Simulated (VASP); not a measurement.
# CuAs (P-6m2) in VASP: single point with r2SCAN

Aim: the single point of CuAs with r2SCAN.

Everything below comes from runs of VASP 6.6.1. Logs are shortened: lines on timing, memory, paths and dates and some standing lists are left out, and cuts for length are marked.

**1. The crystal as given**

It takes space group P-6m2 (No. 187, hexagonal). The conventional cell has a = 3.292 Å, b = 3.292 Å, c = 3.217 Å, α = 90.00°, β = 90.00°, γ = 120.00°. Cu (site symmetry -6m2) has 6 As at 2.49 Å as nearest neighbours. Around As (site symmetry -6m2) lie 6 Cu at 2.49 Å.

The cell was built by a generator and needn't be a form met in nature.

**2. Single point, r2SCAN**

The input, POSCAR:

```
CuAs
1.0
    3.2920232100      0.0000000000      0.0000000000
   -1.6460116100      2.8509796100      0.0000000000
    0.0000000000      0.0000000000      3.2172045000
Cu As
1 1
Direct
    0.0000000000      0.0000000000      0.0000000000
    0.6666700000      0.3333300000      0.5000000000
```

The input, INCAR.step1:

```
ALGO = Normal ; EDIFF = 1E-4
ENCUT = 520 ; GGA = PE
ISMEAR = -1 ; LASPH = T
LCHARG = F ; LREAL = F
LWAVE = T ; NBANDS = 15
NELM = 100 ; PREC = Accurate
SIGMA = 0.1
```

The input, INCAR.step2:

```
ALGO = Normal ; EDIFF = 1E-7
ENCUT = 520 ; ISIF = 2
ISMEAR = -1 ; ISTART = 1
LASPH = T ; LCHARG = F
LMIXTAU = T ; LREAL = F
LWAVE = F ; METAGGA = R2SCAN
NBANDS = 15 ; NELM = 100
PREC = Accurate ; SIGMA = 0.1
```

The input, KPOINTS:

```
k-points
0
Gamma
  12 12 10
```

Potentials or basis: VASP PAW PBE potentials, release 64 (Cu, As).

Started as:

```console
$ cat potpaw_PBE.64/Cu/POTCAR potpaw_PBE.64/As/POTCAR > POTCAR
$ cp INCAR.step1 INCAR
$ mpirun -np 1 vasp_std > vasp.out
$ cp INCAR.step2 INCAR
$ mpirun -np 1 vasp_std > vasp.out
```

OUTCAR:

```text
EDIFF = 1E-7
   ENCUT = 520
   ISIF = 2
   ISMEAR = -1
   ISTART = 1
   LASPH = T
   LREAL = F
   METAGGA = R2SCAN
   NELM = 100
   PREC = Accurate

 ion  position               nearest neighbor table
   1  0.000  0.000  0.000-   2 2.49   2 2.49   2 2.49   2 2.49   2 2.49   2 2.49
   2  0.667  0.333  0.500-   1 2.49   1 2.49   1 2.49   1 2.49   1 2.49   1 2.49

  LATTYP: Found a hexagonal cell.
 ALAT       =     3.2920232100
 C/A-ratio  =     0.9772727271

  Lattice vectors:

 A1 = (   3.2920232100,   0.0000000000,   0.0000000000)
 A2 = (  -1.6460116100,   2.8509796100,   0.0000000000)
 A3 = (   0.0000000000,   0.0000000000,   3.2172045000)

Analysis of symmetry for initial positions (statically):
=====================================================================
 Subroutine PRICEL returns:
 Original cell was already a primitive cell.

 Routine SETGRP: Setting up the symmetry group for a
 hexagonal supercell.

 Subroutine GETGRP returns: Found  4 space group operations
 (whereof  4 operations were pure point group operations)
 out of a pool of 24 trial point group operations.

The static configuration has the point symmetry C_2v.

Analysis of symmetry for dynamics (positions and initial velocities):
=====================================================================
 Subroutine PRICEL returns:
 Original cell was already a primitive cell.

 Routine SETGRP: Setting up the symmetry group for a
 hexagonal supercell.

 Subroutine GETGRP returns: Found  4 space group operations
 (whereof  4 operations were pure point group operations)
 out of a pool of 24 trial point group operations.

The dynamic configuration has the point symmetry C_2v.

 Subroutine INISYM returns: Found  4 space group operations
 (whereof  4 operations are pure point group operations),
 and found     1 'primitive' translations

----------------------------------------------------------------------------------------

                                     Primitive cell

  volume of cell :      30.1950

  direct lattice vectors                    reciprocal lattice vectors
     3.292023210  0.000000000  0.000000000     0.303764565  0.175378315  0.000000000
    -1.646011610  2.850979610  0.000000000     0.000000000  0.350756630  0.000000000
     0.000000000  0.000000000  3.217204500     0.000000000  0.000000000  0.310828858

  length of vectors
     3.292023210  3.292026573  3.217204500     0.350756988  0.350756630  0.310828858

  position of ions in fractional coordinates (direct lattice)
     0.000000000  0.000000000  0.000000000
[... 89 lines left out ...]
   NELECT =      16.0000    total number of electrons
   NUPDOWN=      -1.0000    fix difference up-down
   EMIN   =  10.00;   EMAX   =-10.00  energy-range for DOS
   EFERMI =   0.00;   METHOD = LEGACY
   ISMEAR =    -1;   SIGMA  =   0.10  broadening in eV -4-tet -1-fermi 0-gaus
   EFERMI_NEDOS =   21; number of points for ismear=-14 and -15
   IALGO  =     38    algorithm
   IMIX   =      4    mixing-type and parameters
     AMIX     =   0.40;   BMIX     =  1.00
     AMIX_MAG =   1.60;   BMIX_MAG =  1.00
  volume/ion in A,a.u.               =      15.10       101.88
  Fermi-wavevector in a.u.,A,eV,Ry     =   1.324757  2.503428 23.877973  1.754981
  Thomas-Fermi vector in A             =   2.454268
   LORBIT       =      0    0 simple, 1 ext, 2 COOP (PROOUT), +10 PAW based schemes
   METAGGA = R2SCAN    functional components
   LHFCALC =     F    Hartree Fock is set to
   AEXX    =    0.0000 exact exchange contribution
   IVDW    =     0    specifies the selected vdW correction
   LEPSILON=     F    determine dielectric tensor
   LRPA    =     F    only Hartree local field effects (RPA)
 non-spin polarized calculation
  energy-cutoff  :      520.00
  volume of cell :       30.20
 maximum number of plane-waves:       831
   NGX = 13   NGY = 13   NGZ = 11

 number of electron      16.0000002 magnetization

 Free energy of the ion-electron system (eV)
  ---------------------------------------------------
  ext. energy  EPLUGINS =         0.00000000
  ---------------------------------------------------
  free energy    TOTEN  =       -24.87462151 eV

  energy without entropy =      -24.84419150  energy(sigma->0) =      -24.85940650

 E-fermi :   7.2371     XC(G=0): -12.1968

 val. band max:        7.2061382595   @ k =   0.5000   0.0000   0.5000
 cond. band min:       7.2453440063   @ k =   0.5000   0.0000   0.2000
 fundamental gap:      0.0392057468
 Fermi energy:         7.2370518860

 k-point     1 :       0.0000    0.0000    0.0000
  band No.  band energies     occupation
      1      -7.6386      2.00000
      2       2.8738      2.00000
      3       3.0819      2.00000
      4       3.0821      2.00000
      5       3.7222      2.00000
      6       3.7222      2.00000
      7       6.6038      1.99645
      8       9.5059      0.00000
      9       9.5060      0.00000
     10      11.8174      0.00000
     11      14.7162      0.00000
     12      15.6350      0.00000
     13      15.6351      0.00000
     14      20.1039      0.00000
[... 401 lines left out ...]
      2       0.6124      2.00000
      3       3.0182      2.00000
      4       3.0463      2.00000
      5       3.6362      2.00000
      6       3.6732      2.00000
      7       4.4203      2.00000
      8       6.1196      1.99997
      9       9.4227      0.00000
     10      12.9093      0.00000
     11      14.5666      0.00000
     12      17.1270      0.00000
     13      18.7332      0.00000
     14      21.2559      0.00000
     15      23.0158      0.00000

 [... further k-points ...]

------------------------ aborting loop because EDIFF is reached ----------------------------------------

  FORCE on cell =-STRESS in cart. coord.  units (eV):
  Direction    XX          YY          ZZ          XY          YZ          ZX
  --------------------------------------------------------------------------------------
  -------------------------------------------------------------------------------------
  Total        1.9283339      1.9288031      1.4217315      0.0004018      0.0000000      0.0000000
  in kB      102.3192017    102.3440995     75.4384032      0.0213207      0.0000000      0.0000000
  external PRESSURE =      93.3672348 kB  Pullay stress =       0.0000000 kB

 VOLUME and BASIS-vectors are now :
 -----------------------------------------------------------------------------
  energy-cutoff  :      520.00
  volume of cell :       30.20
      direct lattice vectors                 reciprocal lattice vectors
     3.292023210  0.000000000  0.000000000     0.303764565  0.175378315  0.000000000
    -1.646011610  2.850979610  0.000000000     0.000000000  0.350756630  0.000000000
     0.000000000  0.000000000  3.217204500     0.000000000  0.000000000  0.310828858

 POSITION                                       TOTAL-FORCE (eV/Angst)
 -----------------------------------------------------------------------------------
      0.00000      0.00000      0.00000        -0.000038      0.000022      0.000000
      1.64603      0.95032      1.60860         0.000038     -0.000022      0.000000
 -----------------------------------------------------------------------------------
    total drift:                               -0.000033     -0.000062      0.000000

  FREE ENERGIE OF THE ION-ELECTRON SYSTEM (eV)
  ---------------------------------------------------
  free  energy   TOTEN  =       -24.8746215132 eV

  energy  without entropy=      -24.8441914966  energy(sigma->0) =      -24.85940650
```

Run time: 2.6 min. Hardware: 1 thread of Intel Xeon Platinum 8559C (Emerald Rapids), shared host; peak memory 0.24 GiB.

Results:

```
Free energy            : -24.8746 eV
Pressure               : 9.3 GPa
Band gap on the k mesh : none (metal or under the smearing width)
```

Stress tensor (GPa, compression positive):
```
10.23  0.00  0.00
 0.00 10.23  0.00
 0.00  0.00  7.54
```

Levels at points of the mesh, in eV from the Fermi level:
| k point | band 4 | band 5 | band 6 | band 7 | band 8 | band 9 | band 10 | band 11 | band 12 | band 13 |
| --- | --- | --- | --- | --- | --- | --- | --- | --- | --- | --- |
| (0.00, 0.00, 0.00) | -4.15 | -3.51 | -3.51 | -0.63 | 2.27 | 2.27 | 4.58 | 7.48 | 8.40 | 8.40 |
| (0.50, 0.00, 0.00) | -4.20 | -3.59 | -3.40 | -2.98 | -0.96 | 2.76 | 4.74 | 7.82 | 8.88 | 10.44 |
| (0.50, 0.50, 0.00) | -4.20 | -3.59 | -3.40 | -2.98 | -0.96 | 2.76 | 4.74 | 7.82 | 8.88 | 10.44 |
| (0.00, 0.00, 0.50) | -4.01 | -3.79 | -3.79 | -3.22 | 3.25 | 3.25 | 9.11 | 10.15 | 11.10 | 11.10 |
| (0.50, 0.00, 0.50) | -4.54 | -3.30 | -3.30 | -3.01 | -2.02 | -0.03 | 2.35 | 6.39 | 6.89 | 9.99 |
| (0.50, 0.50, 0.50) | -4.54 | -3.30 | -3.30 | -3.01 | -2.02 | -0.03 | 2.35 | 6.39 | 6.89 | 9.99 |

Caveat: the PAW data sets were made with another functional, which shifts forces and pressure a little.
